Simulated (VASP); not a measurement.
# KMgF3 (Pm-3m) in VASP: single point with LDA

Aim: the single point of KMgF3 with LDA.

Everything below comes from runs of VASP 6.6.1. Logs are shortened: lines on timing, memory, paths and dates and some standing lists are left out, and cuts for length are marked.

## Step 1: Starting point

The structure is cubic, space group Pm-3m (No. 221). Conventional cell: a = 3.989 Å, b = 3.989 Å, c = 3.989 Å, α = 90.00°, β = 90.00°, γ = 90.00°. K (site symmetry m-3m) has 12 F at 2.82 Å as nearest neighbours. F (site symmetry 4/mmm) is surrounded by 2 Mg at 1.99 Å. Mg (site symmetry m-3m) is surrounded by 6 F at 1.99 Å.

The cell was built by a generator and needn't be a form met in nature.

## Step 2: Single point, LDA

INCAR

```
ALGO     = Normal         # electronic algorithm
EDIFF    = 1E-7           # SCF threshold, eV
ENCUT    = 520            # plane-wave cutoff, eV
ISIF     = 2              # what is computed and relaxed
ISMEAR   = 0              # smearing method
LASPH    = True           # aspherical terms in the spheres
LCHARG   = True           # write CHGCAR
LELF     = True           # ELF
LREAL    = False          # projectors in reciprocal space
LVHAR    = True         
LWAVE    = False          # write WAVECAR
NBANDS   = 24             # bands
NELM     = 60             # most SCF steps
PREC     = Accurate       # precision mode
SIGMA    = 0.01           # smearing width, eV
```

KPOINTS

```
k-points
0
Gamma
  6 6 6
```

POSCAR

```
KMgF3
1.0
    3.9890000000      0.0000000000      0.0000000000
    0.0000000000      3.9890000000      0.0000000000
    0.0000000000      0.0000000000      3.9890000000
K F Mg
1 3 1
Direct
    0.0000000000      0.0000000000      0.0000000000
    0.5000000000      0.5000000000      0.0000000000
    0.5000000000      0.0000000000      0.5000000000
    0.0000000000      0.5000000000      0.5000000000
    0.5000000000      0.5000000000      0.5000000000
```

Potentials or basis: VASP PAW LDA potentials, release 64 (K_sv, F, Mg).

Command:

```console
cat potpaw_LDA.64/K_sv/POTCAR potpaw_LDA.64/F/POTCAR potpaw_LDA.64/Mg/POTCAR > POTCAR
mpirun -np 1 vasp_std > vasp.out
```

OUTCAR:

```text
EDIFF = 1E-7
   ENCUT = 520
   ISIF = 2
   ISMEAR = 0
   LASPH = True
   LREAL = False
   NELM = 60
   PREC = Accurate

 ion  position               nearest neighbor table
   1  0.000  0.000  0.000-   2 2.82   3 2.82   4 2.82   3 2.82   4 2.82   2 2.82   4 2.82   4 2.82
                             2 2.82   3 2.82   3 2.82   2 2.82   5 3.45   5 3.45   5 3.45   5 3.45
   2  0.500  0.500  0.000-   5 1.99   5 1.99   1 2.82   1 2.82   1 2.82   1 2.82
   3  0.500  0.000  0.500-   5 1.99   5 1.99   1 2.82   1 2.82   1 2.82   1 2.82
   4  0.000  0.500  0.500-   5 1.99   5 1.99   1 2.82   1 2.82   1 2.82   1 2.82
   5  0.500  0.500  0.500-   2 1.99   3 1.99   4 1.99   2 1.99   3 1.99   4 1.99   1 3.45   1 3.45
                             1 3.45   1 3.45   1 3.45   1 3.45   1 3.45   1 3.45

  LATTYP: Found a simple cubic cell.
 ALAT       =     3.9890000000

  Lattice vectors:

 A1 = (   3.9890000000,   0.0000000000,   0.0000000000)
 A2 = (   0.0000000000,   3.9890000000,   0.0000000000)
 A3 = (   0.0000000000,   0.0000000000,   3.9890000000)

Analysis of symmetry for initial positions (statically):
=====================================================================
 Subroutine PRICEL returns:
 Original cell was already a primitive cell.

 Routine SETGRP: Setting up the symmetry group for a
 simple cubic supercell.

 Subroutine GETGRP returns: Found 48 space group operations
 (whereof 48 operations were pure point group operations)
 out of a pool of 48 trial point group operations.

The static configuration has the point symmetry O_h .

Analysis of symmetry for dynamics (positions and initial velocities):
=====================================================================
 Subroutine PRICEL returns:
 Original cell was already a primitive cell.

 Routine SETGRP: Setting up the symmetry group for a
 simple cubic supercell.

 Subroutine GETGRP returns: Found 48 space group operations
 (whereof 48 operations were pure point group operations)
 out of a pool of 48 trial point group operations.

The dynamic configuration has the point symmetry O_h .

 Subroutine INISYM returns: Found 48 space group operations
 (whereof 48 operations are pure point group operations),
 and found     1 'primitive' translations

----------------------------------------------------------------------------------------

                                     Primitive cell

  volume of cell :      63.4735

  direct lattice vectors                    reciprocal lattice vectors
     3.989000000  0.000000000  0.000000000     0.250689396  0.000000000  0.000000000
     0.000000000  3.989000000  0.000000000     0.000000000  0.250689396  0.000000000
     0.000000000  0.000000000  3.989000000     0.000000000  0.000000000  0.250689396

  length of vectors
     3.989000000  3.989000000  3.989000000     0.250689396  0.250689396  0.250689396

  position of ions in fractional coordinates (direct lattice)
     0.000000000  0.000000000  0.000000000
     0.500000000  0.500000000  0.000000000
     0.500000000  0.000000000  0.500000000
     0.000000000  0.500000000  0.500000000
     0.500000000  0.500000000  0.500000000

  ion indices of the primitive-cell ions
   primitive index   ion index
                 1           1
                 2           2
                 3           3
                 4           4
                 5           5

----------------------------------------------------------------------------------------

 KPOINTS: k-points

Automatic generation of k-mesh.
 Grid dimensions read from file:
 generate k-points for:    6    6    6

 Generating k-lattice:

  Cartesian coordinates                     Fractional coordinates (reciprocal lattice)
     0.041781566  0.000000000  0.000000000     0.166666667  0.000000000  0.000000000
     0.000000000  0.041781566  0.000000000     0.000000000  0.166666667  0.000000000
     0.000000000  0.000000000  0.041781566     0.000000000  0.000000000  0.166666667

  Length of vectors
     0.041781566  0.041781566  0.041781566

  Shift w.r.t. Gamma in fractional coordinates (k-lattice)
     0.000000000  0.000000000  0.000000000

 Subroutine IBZKPT returns following result:
 ===========================================

 Found     20 irreducible k-points:

 Following reciprocal coordinates:
            Coordinates               Weight
  0.000000  0.000000  0.000000      1.000000
  0.166667  0.000000  0.000000      6.000000
  0.333333  0.000000  0.000000      6.000000
  0.500000  0.000000  0.000000      3.000000
  0.166667  0.166667  0.000000     12.000000
  0.333333  0.166667  0.000000     24.000000
[... 12 lines left out ...]
  0.500000  0.500000  0.333333      6.000000
  0.500000  0.500000  0.500000      1.000000
   k-points           NKPTS =     20   k-points in BZ     NKDIM =     20   number of bands    NBANDS=     24
   number of dos      NEDOS =    301   number of ions     NIONS =      5
   total plane-waves  NPLWV =  27000
   dimension x,y,z NGX =    30 NGY =   30 NGZ =   30
   dimension x,y,z NGXF=    60 NGYF=   60 NGZF=   60
   ions per type =               1   3   1
   NGX,Y,Z   is equivalent  to a cutoff of  12.50, 12.50, 12.50 a.u.
   NGXF,Y,Z  is equivalent  to a cutoff of  25.01, 25.01, 25.01 a.u.
 SYSTEM =  unknown system
   PREC   = accura    normal or accurate (medium, high low for compatibility)
   ISTART =      0    job   : 0-new  1-cont  2-samecut
   ICHARG =      2    charge: 1-file 2-atom 10-const
   ISPIN  =      1    spin polarized calculation?
   LNONCOLLINEAR =      F non collinear calculations
   LSORBIT =      F    spin-orbit coupling
   LASPH  =      T    aspherical Exc in radial PAW
   ENCUT  =  520.0 eV  38.22 Ry    6.18 a.u.   7.42  7.42  7.42*2*pi/ulx,y,z
   NELM   =     60;   NELMIN=  2; NELMDL= -5     # of ELM steps
   EDIFF  = 0.1E-06   stopping-criterion for ELM
   LREAL  =      F    real-space projection
   EDIFFG = 0.1E-05   stopping-criterion for IOM
   NSW    =      0    number of steps for IOM
   IBRION =     -1    ionic relax: 0-MD 1-quasi-New 2-CG
   NFREE  =      0    steps in history (QN), initial steepest desc. (CG)
   ISIF   =      2    stress and relaxation
   ISYM   =      2    0-nonsym 1-usesym 2-fastsym
   POTIM  = 0.5000    time-step for ionic-motion
   TEBEG  =    0.0;   TEEND  =   0.0 temperature during run
   PSTRESS=    0.0 pullay stress
   NELECT =      32.0000    total number of electrons
   NUPDOWN=      -1.0000    fix difference up-down
   EMIN   =  10.00;   EMAX   =-10.00  energy-range for DOS
   EFERMI =   0.00;   METHOD = LEGACY
   ISMEAR =     0;   SIGMA  =   0.01  broadening in eV -4-tet -1-fermi 0-gaus
   EFERMI_NEDOS =   21; number of points for ismear=-14 and -15
   IALGO  =     38    algorithm
   IMIX   =      4    mixing-type and parameters
     AMIX     =   0.40;   BMIX     =  1.00
     AMIX_MAG =   1.60;   BMIX_MAG =  1.00
  volume/ion in A,a.u.               =      12.69        85.67
  Fermi-wavevector in a.u.,A,eV,Ry     =   1.302949  2.462217 23.098290  1.697676
  Thomas-Fermi vector in A             =   2.433983
   LORBIT       =      0    0 simple, 1 ext, 2 COOP (PROOUT), +10 PAW based schemes
   GGA     = CA    functional components
   LHFCALC =     F    Hartree Fock is set to
   AEXX    =    0.0000 exact exchange contribution
   IVDW    =     0    specifies the selected vdW correction
   LEPSILON=     F    determine dielectric tensor
   LRPA    =     F    only Hartree local field effects (RPA)
 non-spin polarized calculation
 Gauss-broadening in eV      SIGMA  =   0.01
  energy-cutoff  :      520.00
  volume of cell :       63.47
 maximum number of plane-waves:      1743
 NGX is ok and might be reduce to    30
   NGX = 15   NGY = 15   NGZ = 15

 number of electron      31.9999958 magnetization

 Free energy of the ion-electron system (eV)
  ---------------------------------------------------
  ext. energy  EPLUGINS =         0.00000000
  ---------------------------------------------------
  free energy    TOTEN  =       -27.06208093 eV

  energy without entropy =      -27.06208093  energy(sigma->0) =      -27.06208093

 E-fermi :  -1.8909     XC(G=0): -10.3970

 val. band max:       -2.0063635753   @ k =   0.5000   0.5000   0.5000
 cond. band min:       4.9322705491   @ k =   0.0000   0.0000   0.0000
 fundamental gap:      6.9386341244
 Fermi energy:        -1.8908563508

 k-point     1 :       0.0000    0.0000    0.0000
  band No.  band energies     occupation
      1     -27.1823      2.00000
      2     -21.7267      2.00000
      3     -21.0340      2.00000
      4     -21.0340      2.00000
      5     -10.9242      2.00000
      6     -10.9242      2.00000
[... 16 lines left out ...]
     23      11.5424      0.00000
     24      14.4669      0.00000

 k-point     2 :       0.1667    0.0000    0.0000
  band No.  band energies     occupation
      1     -27.1744      2.00000
      2     -21.6958      2.00000
      3     -21.0735      2.00000
      4     -21.0309      2.00000
      5     -10.9188      2.00000
      6     -10.9087      2.00000
[... 16 lines left out ...]
     23      11.5541      0.00000
     24      14.3582      0.00000

 k-point     3 :       0.3333    0.0000    0.0000
  band No.  band energies     occupation
      1     -27.1585      2.00000
      2     -21.6197      2.00000
      3     -21.1671      2.00000
      4     -21.0264      2.00000
      5     -10.9082      2.00000
      6     -10.8772      2.00000
[... 16 lines left out ...]
     23      11.5968      0.00000
     24      14.0209      0.00000
[... 406 lines left out ...]
 k-point    19 :       0.5000    0.5000    0.3333
  band No.  band energies     occupation
      1     -27.1166      2.00000
      2     -21.2418      2.00000
      3     -21.2334      2.00000
      4     -21.2334      2.00000
      5     -11.0982      2.00000
      6     -11.0982      2.00000
[... 16 lines left out ...]
     23      12.3574      0.00000
     24      12.3574      0.00000

 k-point    20 :       0.5000    0.5000    0.5000
  band No.  band energies     occupation
      1     -27.1128      2.00000
      2     -21.2278      2.00000
      3     -21.2278      2.00000
      4     -21.2278      2.00000
      5     -11.1295      2.00000
      6     -11.1295      2.00000
[... 16 lines left out ...]
     23      12.7011      0.00000
     24      12.7011      0.00000

------------------------ aborting loop because EDIFF is reached ----------------------------------------

  FORCE on cell =-STRESS in cart. coord.  units (eV):
  Direction    XX          YY          ZZ          XY          YZ          ZX
  --------------------------------------------------------------------------------------
  -------------------------------------------------------------------------------------
  Total       -2.1315570     -2.1315570     -2.1315570     -0.0000000     -0.0000000      0.0000000
  in kB      -53.8041067    -53.8041067    -53.8041067     -0.0000000     -0.0000000      0.0000000
  external PRESSURE =     -53.8041067 kB  Pullay stress =       0.0000000 kB

 VOLUME and BASIS-vectors are now :
 -----------------------------------------------------------------------------
  energy-cutoff  :      520.00
  volume of cell :       63.47
      direct lattice vectors                 reciprocal lattice vectors
     3.989000000  0.000000000  0.000000000     0.250689396  0.000000000  0.000000000
     0.000000000  3.989000000  0.000000000     0.000000000  0.250689396  0.000000000
     0.000000000  0.000000000  3.989000000     0.000000000  0.000000000  0.250689396

 POSITION                                       TOTAL-FORCE (eV/Angst)
 -----------------------------------------------------------------------------------
      0.00000      0.00000      0.00000         0.000000      0.000000      0.000000
      1.99450      1.99450      0.00000         0.000000      0.000000      0.000000
      1.99450      0.00000      1.99450         0.000000      0.000000      0.000000
      0.00000      1.99450      1.99450         0.000000      0.000000      0.000000
      1.99450      1.99450      1.99450         0.000000      0.000000      0.000000
 -----------------------------------------------------------------------------------
    total drift:                                0.000000      0.000000     -0.000000

  FREE ENERGIE OF THE ION-ELECTRON SYSTEM (eV)
  ---------------------------------------------------
  free  energy   TOTEN  =       -27.0620809302 eV

  energy  without entropy=      -27.0620809302  energy(sigma->0) =      -27.06208093
```

Wall time 16 s (1 thread of Intel Xeon 6975P-C (Granite Rapids), shared host); peak memory 0.16 GiB.

Results:

| Item | Value |
| --- | --- |
| Free energy | -27.0621 eV |
| Pressure | -5.4 GPa |
| Band gap on the k mesh | 6.94 eV, indirect (least direct gap 7.27 eV) |

A k mesh can miss the band edges. Expect the measured gap to be larger: semilocal functionals such as LDA lack the derivative discontinuity.
